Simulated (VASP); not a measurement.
A 71-atom supercell of GaN (wurtzite) holds Ga vacancy in charge state +2. It is relaxed twice, with the total moment held at 1 and at 3 μB. Computed with PBE GGA, VASP's PBE PAW potentials (set 64) (plane waves; VASP). Run with PREC = Normal, LREAL = Auto, ISYM = 0, NELECT = 283.0, EDIFF = 1E-5, 400 eV cut-off, 1×1×1 Γ-centred mesh, Gaussian smearing of 0.050 eV, potentials Ga N.

The cell is charged, with a uniform compensating background. The supercell is sampled at Γ alone, which is coarse: total energies, pressure and levels can be off, energies of defects by several tenths of an eV.

Q: Which spin state lies lower, and by how much?

A: The state with 1 μB lies lower, by 0.05 eV in energies extrapolated to zero smearing. Levels are partly filled in both states, with smearing terms (TS) of 0.03 eV at 1 μB and 0.07 eV at 3 μB. These are comparable to the splitting, and the sampling at Γ alone adds to the doubt, so neither the size of the splitting nor the order of the two states is settled by these runs.

The cell is a supercell with a defect, built from GaN (wurtzite).
